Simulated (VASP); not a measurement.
Level of theory: PBEsol GGA, VASP's PBE PAW potentials (set 64) (plane waves; VASP).

Input for VASP

File KPOINTS:
```
Automatic mesh
0
Gamma
7 7 4
0 0 0
```

**INCAR**
```
SYSTEM  =  Mg3Sb2
PREC  =  Accurate; ENCUT  =  400; LREAL  =  .FALSE.
LASPH  =  .TRUE.
EDIFF  =  1E-6; NELM  =  100; ALGO  =  Normal
LMAXMIX  =  4
ISMEAR  =  1; SIGMA  =  0.1
GGA  =  PS
IBRION  =  2; NSW  =  60; ISIF  =  3
EDIFFG  =  -0.02
LWAVE  =  .FALSE.; LCHARG  =  .FALSE.
```

File POSCAR:
```
Mg3Sb2
1
    2.2824070303    -3.9532450992     0.0000000000
    2.2824070303     3.9532450992    -0.0000000000
    0.0000000000     0.0000000000     7.1619198979
Mg Sb
3 2
Direct
  0.0000000000   0.0000000000   1.0000000000
  0.3333330000   0.6666670000   0.6340342935
  0.6666670000   0.3333330000   0.3659657065
  0.3333330000   0.6666670000   0.2239644282
  0.6666670000   0.3333330000   0.7760355718
```

POTCAR, in this order: Mg Sb (PBE.64 set). Program: vasp_std.

Output of the run:

### OUTCAR
```
 ion  position               nearest neighbor table
   1  0.000  0.000  0.000-   4 3.09   5 3.09   5 3.09   4 3.09   5 3.09   4 3.09
   2  0.333  0.667  0.634-   5 2.82   5 2.82   5 2.82   4 2.94   3 3.26   3 3.26   3 3.26
   3  0.667  0.333  0.366-   4 2.82   4 2.82   4 2.82   5 2.94   2 3.26   2 3.26   2 3.26
   4  0.333  0.667  0.224-   3 2.82   3 2.82   3 2.82   2 2.94   1 3.09   1 3.09   1 3.09
   5  0.667  0.333  0.776-   2 2.82   2 2.82   2 2.82   3 2.94   1 3.09   1 3.09   1 3.09
  LATTYP: Found a hexagonal cell.
 ALAT       =     4.5648141984
 C/A-ratio  =     1.5689400678
 Subroutine PRICEL returns:
 Original cell was already a primitive cell.
 Subroutine GETGRP returns: Found 12 space group operations
The static configuration has the point symmetry D_3d.
The dynamic configuration has the point symmetry D_3d.
 Subroutine INISYM returns: Found 12 space group operations
 Subroutine IBZKPT returns following result:
 Found     28 irreducible k-points:

 Following reciprocal coordinates:
            Coordinates               Weight
  0.000000  0.000000  0.000000      1.000000
  0.142857 -0.000000  0.000000      6.000000
  0.285714 -0.000000  0.000000      6.000000
  0.428571 -0.000000  0.000000      6.000000
  0.142857  0.142857  0.000000      6.000000
...
```

OSZICAR:
```
       N       E                     dE             d eps       ncg     rms          rms(c)
DAV:   1     0.399640024771E+02    0.39964E+02   -0.45891E+03   672   0.819E+02
DAV:   2    -0.135933834812E+02   -0.53557E+02   -0.49118E+02   848   0.126E+02
DAV:   3    -0.167381904617E+02   -0.31448E+01   -0.30780E+01   856   0.334E+01
DAV:   4    -0.167866640237E+02   -0.48474E-01   -0.48398E-01   824   0.474E+00
DAV:   5    -0.167874754348E+02   -0.81141E-03   -0.81135E-03   800   0.719E-01    0.431E+00
DAV:   6    -0.162758597750E+02    0.51162E+00   -0.68496E-01   740   0.377E+00    0.263E+00
DAV:   7    -0.161595596756E+02    0.11630E+00   -0.44978E-01   780   0.314E+00    0.102E+00
DAV:   8    -0.161557049738E+02    0.38547E-02   -0.20517E-02   772   0.897E-01    0.467E-02
DAV:   9    -0.161556476119E+02    0.57362E-04   -0.69945E-04   780   0.191E-01    0.303E-02
DAV:  10    -0.161556595613E+02   -0.11949E-04   -0.55398E-05   824   0.499E-02    0.105E-02
DAV:  11    -0.161556638793E+02   -0.43179E-05   -0.97292E-06   716   0.188E-02    0.544E-03
DAV:  12    -0.161556635793E+02    0.29994E-06   -0.28544E-06   772   0.909E-03
   1 F= -.16155664E+02 E0= -.16155713E+02  d E =-.161557E+02
       N       E                     dE             d eps       ncg     rms          rms(c)
DAV:   1    -0.161560404505E+02   -0.37657E-03   -0.31893E-03   760   0.310E-01    0.364E-02
DAV:   2    -0.161559616056E+02    0.78845E-04   -0.14776E-04   780   0.771E-02    0.210E-02
DAV:   3    -0.161559325199E+02    0.29086E-04   -0.94687E-05   812   0.473E-02    0.469E-03
DAV:   4    -0.161559324333E+02    0.86562E-07   -0.42431E-06   732   0.137E-02
   2 F= -.16155932E+02 E0= -.16155997E+02  d E =-.268854E-03
       N       E                     dE             d eps       ncg     rms          rms(c)
DAV:   1    -0.161562020962E+02   -0.26958E-03   -0.46870E-03   760   0.377E-01    0.439E-02
DAV:   2    -0.161560866840E+02    0.11541E-03   -0.21383E-04   780   0.930E-02    0.254E-02
DAV:   3    -0.161560430582E+02    0.43626E-04   -0.14022E-04   812   0.576E-02    0.577E-03
DAV:   4    -0.161560428732E+02    0.18500E-06   -0.62456E-06   740   0.166E-02
   3 F= -.16156043E+02 E0= -.16156123E+02  d E =-.379294E-03
       N       E                     dE             d eps       ncg     rms          rms(c)
DAV:   1    -0.161562950258E+02   -0.25197E-03   -0.23330E-03   752   0.299E-01    0.336E-02
DAV:   2    -0.161562341320E+02    0.60894E-04   -0.11923E-04   800   0.693E-02    0.202E-02
DAV:   3    -0.161562135380E+02    0.20594E-04   -0.62988E-05   804   0.385E-02    0.471E-03
DAV:   4    -0.161562125899E+02    0.94816E-06   -0.25475E-06   664   0.111E-02
   4 F= -.16156213E+02 E0= -.16156300E+02  d E =-.169717E-03
       N       E                     dE             d eps       ncg     rms          rms(c)
DAV:   1    -0.161563353585E+02   -0.12182E-03   -0.45156E-03   752   0.416E-01    0.452E-02
DAV:   2    -0.161562208718E+02    0.11449E-03   -0.22535E-04   800   0.957E-02    0.272E-02
DAV:   3    -0.161561820510E+02    0.38821E-04   -0.11734E-04   804   0.526E-02    0.663E-03
DAV:   4    -0.161561803611E+02    0.16899E-05   -0.48878E-06   744   0.153E-02    0.604E-03
DAV:   5    -0.161561794314E+02    0.92977E-06   -0.10691E-06   424   0.620E-03
   5 F= -.16156179E+02 E0= -.16156274E+02  d E =-.136558E-03
       N       E                     dE             d eps       ncg     rms          rms(c)
DAV:   1    -0.161562885924E+02   -0.10823E-03   -0.15797E-03   752   0.246E-01    0.270E-02
DAV:   2    -0.161562487664E+02    0.39826E-04   -0.79581E-05   796   0.568E-02    0.162E-02
DAV:   3    -0.161562366647E+02    0.12102E-04   -0.41334E-05   804   0.313E-02    0.387E-03
DAV:   4    -0.161562365033E+02    0.16136E-06   -0.15917E-06   472   0.911E-03
   6 F= -.16156237E+02 E0= -.16156327E+02  d E =-.193630E-03
```

OUTCAR:
```
------------------------ aborting loop because EDIFF is reached ----------------------------------------
  FORCE on cell =-STRESS in cart. coord.  units (eV):
  Direction    XX          YY          ZZ          XY          YZ          ZX
  --------------------------------------------------------------------------------------
  Total        0.0107780      0.0107780     -0.0744864     -0.0000000      0.0000000      0.0000000
  in kB        0.1337039      0.1337039     -0.9240266     -0.0000000      0.0000000      0.0000000
  external PRESSURE =      -0.2188730 kB  Pullay stress =       0.0000000 kB
  volume of cell :      129.15
      direct lattice vectors                 reciprocal lattice vectors
     2.277433473 -3.944630644  0.000000000     0.219545381 -0.126754580 -0.000000000
     2.277433473  3.944630644 -0.000000000     0.219545381  0.126754580 -0.000000000
     0.000000000  0.000000000  7.188217909     0.000000000  0.000000000  0.139116539
 POSITION                                       TOTAL-FORCE (eV/Angst)
 -----------------------------------------------------------------------------------
      0.00000     -0.00000      0.00000        -0.000000     -0.000000      0.000000
      2.27743      1.31488      4.54999        -0.000000     -0.000000     -0.017286
      2.27743     -1.31488      2.63823         0.000000     -0.000000      0.017286
      2.27743      1.31488      1.60877         0.000000     -0.000000      0.004716
      2.27743     -1.31488      5.57945        -0.000000      0.000000     -0.004716
 -----------------------------------------------------------------------------------
    total drift:                                0.000000      0.000000      0.000000
  FREE ENERGIE OF THE ION-ELECTRON SYSTEM (eV)
  ---------------------------------------------------
  free  energy   TOTEN  =       -16.1562365033 eV

  energy  without entropy=      -16.1565094067  energy(sigma->0) =      -16.15632747

 reached required accuracy - stopping structural energy minimisation
```
(Selected blocks of OUTCAR.)

CONTCAR:
```
Mg3Sb2
   1.00000000000000
     2.2774334730789025   -3.9446306443563803    0.0000000000000000
     2.2774334730789025    3.9446306443563803   -0.0000000000000000
     0.0000000000000000    0.0000000000000000    7.1882179088571929
  Mg              Sb
     3     2
Direct
     0.0000000000000000    0.0000000000000000    0.0000000000000000
     0.3333330000000032    0.6666669999999968    0.6329786601888234
     0.6666669999999968    0.3333330000000032    0.3670213398111764
     0.3333330000000032    0.6666669999999968    0.2238060063610878
     0.6666669999999968    0.3333330000000032    0.7761939936389122
```

The compound is Mg3Sb2 in the a-la2o3 structure. This run relaxes it. Symmetry was kept, so distortions that lower it aren't found. The start is the result of an earlier pass.
